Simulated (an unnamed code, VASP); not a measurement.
# Sb2Se3 (Sb2Se3 quintuple layer monolayer) in two plane-wave programs

One calculation is typed for both programs; each brings its own data sets. How far apart do they land? The cell is taken from a series of runs on this material, whose earlier steps may have relaxed, scaled, displaced or heated it; both programs get it as it stands.

Program: the unnamed code. Level of theory: plane waves, with VASP 6.6.1 beside it; PBE with D3(BJ). Results are calculated unless marked as measured.

### 1. Set-up

The cell holds 5 atoms: 3 Se and 2 Sb. Its edges and angles: a = 4.007 Å, b = 4.007 Å, c = 24.892 Å, α = 90.0°, β = 90.0°, γ = 120.0°. Vacuum lies along c.

### 2. VASP: single point, PBE with D3(BJ)

With cell and atoms fixed, the geometry can't cause a difference; cores, projectors, grids and the points listed under the comparison can.

Lines of VASP's logs that name or quote its potential files are left out.

INCAR reads:

```
SYSTEM = Sb2Se3
PREC = Accurate
ENCUT = 400
EDIFF = 1E-06
NELM = 120
ISMEAR = -1
SIGMA = 0.02585
LREAL = .FALSE.
ALGO = Normal
GGA = PE
IVDW = 12
NBANDS = 20
LORBIT = 11
LWAVE = .FALSE.
LCHARG = .FALSE.
ISIF = 2
LDIPOL = .TRUE.
IDIPOL = 3
DIPOL = 0.5 0.5 0.5
LVHAR = .TRUE.
LASPH = .TRUE.
GGA_COMPAT = .FALSE.
EFERMI = MIDGAP
NELMDL = -8
KPAR = 2
```

POSCAR reads:

```
Sb2Se3
1.0
    4.0073985427      0.0000000000      0.0000000000
   -2.0036992713      3.4705089411      0.0000000000
    0.0000000000      0.0000000000     24.8919410079
Se Sb
3 2
Direct
    0.3333333332      0.6666666666      0.3615628045
    0.9999999999      0.9999999999      0.5000000000
    0.6666666666      0.3333333332      0.6384371955
    0.6666666666      0.3333333332      0.4244240328
    0.3333333332      0.6666666666      0.5755759672
```

KPOINTS reads:

```
Automatic mesh
0
Gamma
12 12 1
0 0 0
```

PAW data sets: Se and Sb (PBE family, release 64).

Started as:

```
$ mpirun -np 2 vasp_std
```

Numbers of over 12 decimals in the logs are rounded to 6 here.

The program printed:

```text
[banner, memory and clock lines left out]
running    2 mpi-ranks, on    1 nodes
 distrk:  each k-point on    1 cores,    2 groups
 distr:  one band on    1 cores,    1 groups

 POSCAR found type information on POSCAR SeSb
 POSCAR found :  2 types and       5 ions
 LDA part: xc-table for (Slater+PW92), standard interpolation
 POSCAR, INCAR and KPOINTS ok, starting setup
 FFT: planning ... GRIDC
 FFT: planning ... GRID_SOFT
 FFT: planning ... GRID
 WAVECAR not read
 entering main loop
       N       E                     dE             d eps       ncg     rms          rms(c)
DAV:   1     0.185048258234E+03    0.18505E+03   -0.79925E+03   760   0.834E+02
DAV:   2     0.443184637304E+01   -0.18062E+03   -0.17630E+03  1144   0.166E+02
DAV:   3    -0.197316249957E+02   -0.24163E+02   -0.23827E+02   904   0.697E+01
DAV:   4    -0.205823998645E+02   -0.85077E+00   -0.84411E+00  1020   0.154E+01
DAV:   5    -0.206030074480E+02   -0.20608E-01   -0.20581E-01   992   0.230E+00
DAV:   6    -0.206035107846E+02   -0.50334E-03   -0.50330E-03  1060   0.369E-01
DAV:   7    -0.206035308608E+02   -0.20076E-04   -0.20076E-04  1060   0.611E-02
DAV:   8    -0.206035311245E+02   -0.26373E-06   -0.26378E-06   836   0.568E-03    0.581E+00
DAV:   9    -0.200601524927E+02    0.54338E+00   -0.15693E+00   784   0.534E+00    0.392E+00
DAV:  10    -0.200596210743E+02    0.53142E-03   -0.32642E-01   832   0.331E+00    0.129E+00
DAV:  11    -0.200625924139E+02   -0.29713E-02   -0.59931E-02   856   0.143E+00    0.517E-01
DAV:  12    -0.200624129620E+02    0.17945E-03   -0.63235E-03   892   0.469E-01    0.279E-01
DAV:  13    -0.200627512923E+02   -0.33833E-03   -0.14070E-03   884   0.231E-01    0.795E-02
DAV:  14    -0.200627404671E+02    0.10825E-04   -0.46942E-04   868   0.130E-01    0.258E-02
DAV:  15    -0.200627604249E+02   -0.19958E-04   -0.64536E-05   872   0.492E-02    0.145E-02
DAV:  16    -0.200627767815E+02   -0.16357E-04   -0.18268E-05   892   0.235E-02    0.520E-03
DAV:  17    -0.200627820551E+02   -0.52737E-05   -0.26640E-06   716   0.951E-03    0.297E-03
DAV:  18    -0.200627903939E+02   -0.83388E-05   -0.53638E-07   612   0.380E-03    0.231E-03
DAV:  19    -0.200627939881E+02   -0.35942E-05   -0.21105E-07   500   0.251E-03    0.450E-04
DAV:  20    -0.200628034412E+02   -0.94531E-05   -0.65673E-07   652   0.254E-03    0.140E-03
DAV:  21    -0.200628051244E+02   -0.16832E-05   -0.57880E-08   540   0.105E-03    0.532E-04
DAV:  22    -0.200628059550E+02   -0.83059E-06   -0.28423E-08   476   0.734E-04
   1 F= -.21708032E+02 E0= -.21708032E+02  d E =-.390175E-06
```

Hardware: 2 MPI ranks of Intel Xeon 6975P-C (Granite Rapids), shared host.

From OUTCAR (step 2):

```text
ion  position               nearest neighbor table
   1  0.333  0.667  0.362-   4 2.79   4 2.79   4 2.79
   2  1.000  1.000  0.500-   4 2.98   5 2.98   5 2.98   4 2.98   4 2.98   5 2.98
   3  0.667  0.333  0.638-   5 2.79   5 2.79   5 2.79
   4  0.667  0.333  0.424-   1 2.79   1 2.79   1 2.79   2 2.98   2 2.98   2 2.98
   5  0.333  0.667  0.576-   3 2.79   3 2.79   3 2.79   2 2.98   2 2.98   2 2.98

  LATTYP: Found a hexagonal cell.
 ALAT       =     4.0073985427
 C/A-ratio  =     6.2114962469

 Subroutine GETGRP returns: Found 12 space group operations
 (whereof 12 operations were pure point group operations)

The static configuration has the point symmetry D_3d.

 Found     19 irreducible k-points:

   k-points           NKPTS =     19   k-points in BZ     NKDIM =     19   number of bands    NBANDS=     20

   dimension x,y,z NGX =    28 NGY =   28 NGZ =  162
   dimension x,y,z NGXF=    56 NGYF=   56 NGZF=  324

   ENCUT  =  400.0 eV  29.40 Ry    5.42 a.u.   6.54  6.54 40.59*2*pi/ulx,y,z

   NELECT =      28.0000    total number of electrons

 k-points in reciprocal lattice and weights: Automatic mesh
   0.00000000  0.00000000  0.00000000       0.007
   0.08333333  0.00000000  0.00000000       0.042
   0.16666667 -0.00000000  0.00000000       0.042
   0.25000000  0.00000000  0.00000000       0.042
   0.33333333  0.00000000  0.00000000       0.042
   0.41666667  0.00000000  0.00000000       0.042
   0.50000000  0.00000000  0.00000000       0.021
   0.08333333  0.08333333  0.00000000       0.042
   0.16666667  0.08333333  0.00000000       0.083
[...]
0.33333333  0.25000000  0.00000000       0.083
   0.33333333  0.33333333  0.00000000       0.014

 dipolmoment           0.000000      0.000000      0.000000 electrons x Angstroem

 average (electrostatic) potential at core
       1 -59.4914       2 -59.4341       3 -59.4914       4 -94.6047       5 -94.6047

 E-fermi :  -1.1030

 k-point     1 :       0.0000    0.0000    0.0000
  band No.  band energies     occupation
    ...
     10      -2.9768      2.00000
     11      -2.6126      2.00000
     12      -2.6126      2.00000
     13      -2.4879      2.00000
     14      -1.7368      2.00000
     15      -0.8428      0.00009
     16       0.1359      0.00000
     17       0.1359      0.00000
     18       1.0392      0.00000
     19       1.2274      0.00000
    ...

 k-point     2 :       0.0833    0.0000    0.0000
  band No.  band energies     occupation
    ...
     10      -3.0939      2.00000
     11      -3.0662      2.00000
     12      -2.5509      2.00000
     13      -2.0492      2.00000
     14      -1.4610      2.00000
     15      -0.4488      0.00000
     16       0.0100      0.00000
     17       0.2552      0.00000
     18       1.0217      0.00000
     19       1.3429      0.00000
    ...

 k-point     3 :       0.1667   -0.0000    0.0000
  band No.  band energies     occupation
    ...
     10      -3.3480      2.00000
     11      -3.3272      2.00000
     12      -2.5287      2.00000
     13      -1.9515      2.00000
     14      -1.5623      2.00000
     15      -0.1356      0.00000
     16       0.5107      0.00000
     17       0.6191      0.00000
     18       1.1135      0.00000
     19       1.6370      0.00000
    ...

 Edisp (eV)   -1.64523

  Total      -0.05016    -0.05016    -0.04762    -0.00000     0.00000     0.00000
  in kB      -0.23212    -0.23212    -0.22038    -0.00000     0.00000     0.00000
  external pressure =       -0.23 kB  Pullay stress =        0.00 kB

  energy-cutoff  :      400.00
  volume of cell :      346.19
      direct lattice vectors                 reciprocal lattice vectors
     4.007398543  0.000000000  0.000000000     0.249538445  0.144071088  0.000000000
    -2.003699271  3.470508941  0.000000000     0.000000000  0.288142177  0.000000000
     0.000000000  0.000000000 24.891941008     0.000000000  0.000000000  0.040173645

 POSITION                                       TOTAL-FORCE (eV/Angst)
 -----------------------------------------------------------------------------------
     -0.00000      2.31367      9.00000         0.000000     -0.000000     -0.011576
      2.00370      3.47051     12.44597        -0.000000     -0.000000      0.000000
      2.00370      1.15684     15.89194         0.000000      0.000000      0.011576
      2.00370      1.15684     10.56474         0.000000     -0.000000      0.026378
     -0.00000      2.31367     14.32720        -0.000000      0.000000     -0.026378
 -----------------------------------------------------------------------------------
    total drift:                                0.000000      0.000001     -0.000000

  FREE ENERGIE OF THE ION-ELECTRON SYSTEM (eV)
  ---------------------------------------------------
  free  energy   TOTEN  =       -21.7080321822 eV

  energy  without entropy=      -21.7080317921  energy(sigma->0) =      -21.70803199

 vacuum level on the upper side and lower side of the slab         3.982         3.982

 total charge
# of ion       s       p       d       tot
------------------------------------------
    1        1.487   2.264   0.024   3.775
    2        1.478   2.301   0.031   3.811
    3        1.487   2.264   0.024   3.775
    4        1.322   0.901   0.061   2.284
    5        1.322   0.901   0.061   2.284
--------------------------------------------------
tot          7.095   8.632   0.202  15.929

[... 3 further parts left out ...]
```

### 3. The unnamed code: single point, PBE with D3(BJ)

The unnamed code runs on its PAW soft_1 files.

The same cell, functional, mesh and smearing now go to the unnamed code, which takes its cutoff from its data sets.

input.yaml reads:

```yaml
crystal:
  lattice:
    - [4.0073985427, 0.0, 0.0]
    - [-2.0036992713, 3.4705089411, 0.0]
    - [0.0, 0.0, 24.8919410079]
  atoms:
    - { symbol: Se, position: [0.3333333333, 0.6666666667, 0.3615628045] }
    - { symbol: Sb, position: [0.6666666667, 0.3333333333, 0.4244240328] }
    - { symbol: Se, position: [0.0, 0.0, 0.5] }
    - { symbol: Sb, position: [0.3333333333, 0.6666666667, 0.5755759672] }
    - { symbol: Se, position: [0.6666666667, 0.3333333333, 0.6384371955] }
kpoints:
  mp_grid: { grid: [12, 12, 1] }
  band_path:
    path: [[0, 0, 0], [0.5, 0, 0], [0.33333333, 0.33333333, 0], [0, 0, 0]]
    npoints: 16
hamiltonian:
  xc: pbe
  dispersion: d3bj
  pseudopotentials: { kind: paw, paw: { folder: soft_1 } }
scf:
  occupations: { method: fermi_dirac, width: 0.02585 }
  convergence: { dr2_threshold: 1.0e-10 }
efield:
  axis: 3
  dipole_correction: true
  ramp_position: 0.97
  ramp_width: 0.06
  amplitude: 0
output:
  dos: { projected: true, e_range: [-6, 5] }
  write_potential: true
  write_density: true
  volumetric_format: npy
  elf: true
```

Started as:

```
$ dft run input.yaml --threads 2 --pin off --max-ram 3072MiB --backend cpu --events-out ev --progress --plain --runs-dir out
```

The program printed:

```text
Engine: dft, aarch64-unknown-linux-gnu
Pseudopotentials: kind: paw
Pseudopotential: Se, paw, valence charge 16, recommended cutoff 420 eV (normal), soft_1/Se.paw
Pseudopotential: Sb, paw, valence charge 15, recommended cutoff 420 eV (normal), soft_1/Sb.paw
Functional definition: PBE
  parameter kappa = 0.804
  parameter beta = 0.066725
  exchange = pbe_x(kappa = kappa, mu = beta*pi^2/3)
  correlation = pbe_c(beta = beta)
Crystal: 5 atoms, lattice volume = 346.190 Å³
Basis set: ecut = 420 eV, 6839 PW (Γ)
Bands: 47, of which v1, the nominal top of the filled ones, is band 39 counted from 1 (38 counted from 0)
Symmetry: 6 space group operations
k-points: 19 of 144 (time reversal used)
Non-local potential: Se, projectors of the file, l = 0: 2, l = 1: 2, l = 2: 3, l = 3: 1
Non-local potential: Sb, projectors of the file, l = 0: 2, l = 1: 2, l = 2: 2, l = 3: 1
PAW form: soft (Blöchl's): semilocal exchange-correlation on the pseudo side does not see the compensation charge
PAW one-centre angular grid: Se, 590 points (default); XC on 64 Gauss nodes
PAW one-centre angular grid: Sb, 590 points (default); XC on 64 Gauss nodes
Initial density: superposition of atomic densities (neutral atoms: chi_scale 0, normalization atom)
Initial wavefunctions: pseudopotential atomic-orbital guess
Functional: x = pbe(κ = 0.804, μ = 0.219515), c = pbe(β = 0.066725)
SCF iter   1: F=—  HF=-29379.865415 eV  |F-HF|=—  |Δ(HF+E_count)|=         —  Δρ=1.76e-2  dr2=2.45e0  ethr=3.10e-3  p=-0.000 e·Å  D=-3.52e-14 V/Å  ΔV_dip=0.00 eV  dr2_dipole=2.23e-9  V_vac-E_F(+/−)=5.17/5.17 eV  ⟨swp⟩=9.2  Hψ=3920  notcnv=0
efield: sawtooth ramp at fractional position 0.9700 (set: `efield.ramp_position`, or a place that a band, a saddle search or an elastic batch's reference lends), width 0.0600; the density the first Hamiltonian is built on has a dipole p = -0.000 e·Å; the dipole correction subtracts the counter field D = -3.52e-14 V/Å, which shifts the + side's vacuum level by +0.00 eV against the − side's; the planar-averaged density in the ramp window peaks in size at 4.4e-6 e/Å³
preconditioner: auto → Resta (q_TF=auto, 2.128 Å⁻¹)  ε∞=2.3  [insulator: Δε(μ)=0.886 eV  Ē_g=9.294 eV  σ=0.026 eV  W_gap=1.00  n_scr=70 (ndim 8)  ℏωp=10.6 eV  f_vac=0.597  D(μ)=0.00/eV (n_scr^D=0)  ε∞_Penn≈2.3  vacuum switching on, ρ_ref=6.3e-3 e/Å³]
SCF iter   2: F=—  HF=-29379.420037 eV  |F-HF|=—  |Δ(HF+E_count)|=   4.45e-1  Δρ=7.87e-3  dr2=1.04e0  ethr=3.10e-3  p=-0.000 e·Å  D=-1.00e-5 V/Å  ΔV_dip=0.00 eV  dr2_dipole=1.68e-7  V_vac-E_F(+/−)=5.61/5.61 eV  ⟨swp⟩=3.0  Hψ=1441  notcnv=0  defer=27
SCF iter   3: F=—  HF=-29379.373545 eV  |F-HF|=—  |Δ(HF+E_count)|=   4.65e-2  Δρ=5.96e-3  dr2=5.52e-1  ethr=1.33e-3  p=0.000 e·Å  D=5.85e-5 V/Å  ΔV_dip=-0.00 eV  dr2_dipole=1.60e-6  V_vac-E_F(+/−)=4.99/4.99 eV  ⟨swp⟩=3.3  Hψ=1250  notcnv=0  defer=28
SCF iter   4: F=—  HF=-29379.320633 eV  |F-HF|=—  |Δ(HF+E_count)|=   5.29e-2  Δρ=2.89e-3  dr2=5.03e-2  ethr=7.08e-4  p=-0.000 e·Å  D=-1.02e-4 V/Å  ΔV_dip=0.00 eV  dr2_dipole=5.39e-6  V_vac-E_F(+/−)=5.11/5.11 eV  ⟨swp⟩=2.9  Hψ=1228  notcnv=0  defer=28
SCF iter   5: F=—  HF=-29379.319023 eV  |F-HF|=—  |Δ(HF+E_count)|=   1.61e-3  Δρ=7.67e-4  dr2=3.40e-3  ethr=6.45e-5  p=0.002 e·Å  D=1.06e-3 V/Å  ΔV_dip=-0.03 eV  dr2_dipole=5.89e-4  V_vac-E_F(+/−)=5.08/5.11 eV  ⟨swp⟩=3.0  Hψ=1132  notcnv=0  defer=28
SCF iter   6: F=—  HF=-29379.321537 eV  |F-HF|=—  |Δ(HF+E_count)|=   2.51e-3  Δρ=6.88e-4  dr2=3.41e-2  ethr=4.36e-6  p=-0.010 e·Å  D=-5.35e-3 V/Å  ΔV_dip=0.13 eV  dr2_dipole=1.51e-2  V_vac-E_F(+/−)=5.15/5.02 eV  ⟨swp⟩=2.9  Hψ=1446  notcnv=0  defer=28
SCF iter   7: F=—  HF=-29379.319464 eV  |F-HF|=—  |Δ(HF+E_count)|=   2.07e-3  Δρ=1.35e-4  dr2=1.17e-4  ethr=4.36e-6  p=-0.000 e·Å  D=-1.85e-4 V/Å  ΔV_dip=0.00 eV  dr2_dipole=2.01e-5  V_vac-E_F(+/−)=5.08/5.08 eV  ⟨swp⟩=2.0  Hψ=1086  notcnv=0  defer=28
SCF iter   8: F=—  HF=-29379.319495 eV  |F-HF|=—  |Δ(HF+E_count)|=   3.07e-5  Δρ=3.91e-5  dr2=1.05e-5  ethr=1.51e-7  p=-0.000 e·Å  D=-2.07e-5 V/Å  ΔV_dip=0.00 eV  dr2_dipole=2.15e-7  V_vac-E_F(+/−)=5.08/5.08 eV  ⟨swp⟩=3.0  Hψ=1643  notcnv=0  defer=28
SCF iter   9: F=—  HF=-29379.319502 eV  |F-HF|=—  |Δ(HF+E_count)|=   7.13e-6  Δρ=9.20e-6  dr2=5.87e-7  ethr=1.35e-8  p=0.000 e·Å  D=8.95e-7 V/Å  ΔV_dip=-0.00 eV  dr2_dipole=1.37e-13  V_vac-E_F(+/−)=5.08/5.08 eV  ⟨swp⟩=2.0  Hψ=1568  notcnv=0  defer=28
SCF iter  10: F=—  HF=-29379.319522 eV  |F-HF|=—  |Δ(HF+E_count)|=   1.97e-5  Δρ=2.94e-6  dr2=3.34e-8  ethr=7.53e-10  p=-0.000 e·Å  D=-4.23e-7 V/Å  ΔV_dip=0.00 eV  dr2_dipole=7.40e-10  V_vac-E_F(+/−)=5.08/5.08 eV  ⟨swp⟩=2.1  Hψ=1365  notcnv=0  defer=28
SCF iter  11: F=—  HF=-29379.319522 eV  |F-HF|=—  |Δ(HF+E_count)|=   3.79e-8  Δρ=1.26e-6  dr2=1.06e-8  ethr=4.28e-11  p=0.000 e·Å  D=1.65e-6 V/Å  ΔV_dip=-0.00 eV  dr2_dipole=2.69e-10  V_vac-E_F(+/−)=5.08/5.08 eV  ⟨swp⟩=2.0  Hψ=1577  notcnv=0  defer=28
SCF iter  12: F=—  HF=-29379.319522 eV  |F-HF|=—  |Δ(HF+E_count)|=   4.59e-9  Δρ=6.18e-7  dr2=6.48e-9  ethr=1.36e-11  p=-0.000 e·Å  D=-9.01e-7 V/Å  ΔV_dip=0.00 eV  dr2_dipole=7.35e-11  V_vac-E_F(+/−)=5.08/5.08 eV  ⟨swp⟩=2.0  Hψ=1582  notcnv=0  defer=28
SCF iter  13: F=-29379.319522 eV  HF=-29379.319522 eV  |F-HF|=4.37e-11  |Δ(HF+E_count)|=  3.71e-10  Δρ=1.29e-7  dr2=6.08e-11  ethr=1.00e-12  p=0.000 e·Å  D=3.28e-8 V/Å  ΔV_dip=-0.00 eV  dr2_dipole=1.33e-13  V_vac-E_F(+/−)=5.08/5.08 eV  ⟨swp⟩=11.1  Hψ=3251  notcnv=0
SCF 1 converged in 13 iterations: F = -29379.319522 eV  dr2 = 6.08e-11
  greatest PAW one-centre occupation: 1.000 electrons in one spin orbital (limit 2), on the Se atom at site 2 (counted from 0), in its partial waves of l = 2
NSCF: frozen V_eff on 49 k-points
efield: sawtooth ramp at fractional position 0.9700 (kept from the solve that this one continues, or follows in the run), width 0.0600; the density the first Hamiltonian is built on has a dipole p = 0.000 e·Å; the dipole correction subtracts the counter field D = 3.28e-8 V/Å, which shifts the + side's vacuum level by -0.00 eV against the − side's; the planar-averaged density in the ramp window peaks in size at 4.5e-6 e/Å³
WARN: The output density's exchange-correlation potential varies sharply where the density is thin. Do not read a vacuum level from v_tot or v_xc, or from such a field of the output density. On a cell that repeats whose density bears no net charge and no dipole along the vacuum's axis use v_es (v_loc + v_h of the components); under efield.dipole_correction with no amplitude use v_es + v_field, which holds any externa [...]
SCF converged after 13 iterations
Free energy (F): -29379.319522 eV
Harris-Foulkes:  -29379.319522 eV  (|F-HF|=4.37e-11)
Internal energy: -29379.319521 eV  (E = F + TS)
E sigma→0 (E₀):  -29379.319521 eV
Entropy (-TS):   -0.000000 eV (-0.000 meV/atom)
Fermi energy:    0.342868 eV
Dipole field:    D = 0.000000 V/Å  (p = 0.000001 e·Å, saw-weighted, corrected)
Work function:   Φ+ = 5.0772 eV   Φ− = 5.0772 eV
Levels:          The Fermi level and band energies are counted from a zero that moves with the ramp; work functions are not
--- Per-component energies (eV) ---
  E_band       = -2159.699146
  E_kinetic    = 653.614600
  E_local      = -79814.167730  (includes V_loc(G=0)·N_el)
  E_nonlocal   = -286.879726
  E_hartree    = 39503.984139
  E_xc         = -454.435405
  E_vxc        = -453.909883  (∫ρ·V_xc dr)
  E_paw        = -15470.211783  (= ΣΔE_a)
  E_vpaw       = -1266.323733  (= ΣTr[D̂ρ^β])
  E_aug_tail   = -0.000823  (compensation charges beyond the density's cutoff)
  E_efield     = 0.000000  (sawtooth field / dipole correction)
  E_vefield    = 0.000000  (∫n·V_field dr)
  E_ewald      = 26490.422625
  E_disp       = -1.645419  (pairwise vdW)
  E_smearing   = -0.000000  (= −TS)
  E_closure    = -0.000000  (closes the sum)
  Σ components = -29379.319522   (vs F -29379.319522, Δ=0.00e0)
--- Band table (eV; the first three rows and the last of 19) ---
  k-point 0: bands = [... 35 lower, -1.1719, -1.1719, -1.0543, -0.2851, 0.6101, 1.5788, 1.5788, 2.4729, ... 4 higher]
  k-point 1: bands = [... 35 lower, -1.6193, -1.1104, -0.6132, -0.0172, 1.0018, 1.4565, 1.6978, 2.4660, ... 4 higher]
  k-point 2: bands = [... 35 lower, -1.8798, -1.0883, -0.5158, -0.1243, 1.3163, 1.9524, 2.0657, 2.5580, ... 4 higher]
  k-point 18: bands = [... 35 lower, -2.9101, -1.9850, -0.6165, -0.6165, 1.7774, 2.7106, 2.7106, 3.9633, ... 4 higher]
```

Elapsed: 43 s, on 2 threads of Arm Neoverse V1, shared host; peak memory 0.82 GiB.

### 4. Side by side

Known differences besides the potentials themselves: the data sets hold 78 valence electrons in the unnamed code (on its PAW soft_1 files) and 28 in VASP; the cutoff is 420 eV in the unnamed code and 400 eV in VASP. Total energies have different zeros and are not compared.

Both answers:

```tsv
quantity	unnamed code	VASP	difference
gap on the k mesh (eV)	0.612	0.599	+0.013
```

A gap on the mesh is an upper bound, since the band edges may lie between its points. Where the cell holds vacuum, a pressure given here is an average over it and none of the material.

### 5. Results

| Item | Value |
| --- | --- |
| difference in gap on the k mesh (single point, PBE with D3(BJ)) | 0.013 eV |

What this shows: The difference in gap on the k mesh is 0.013 eV (single point, PBE with D3(BJ)), within the 0.08 eV picked in this series as the mark of a large difference. The data sets hold unlike numbers of valence electrons (78 in the unnamed code and 28 in VASP), so part of the differences may come from the potentials. How closely two codes agree says nothing of how well the functional describes the real material.

[Lines on the potential files, build, host, timing and source positions are cut from VASP's logs without a mark.]

[Logs are printed without paths, hosts, clocks, repeated set-up lines and the standing remarks that a program may print on its own settings, such as how far it seeks lower states.]

[Hosts, paths, dates, database ids (printed as entryN), source tags and the programs' standing remarks are cut or masked in the printed files.]

[VASP runs that did not converge can be left out without a line of their own.]
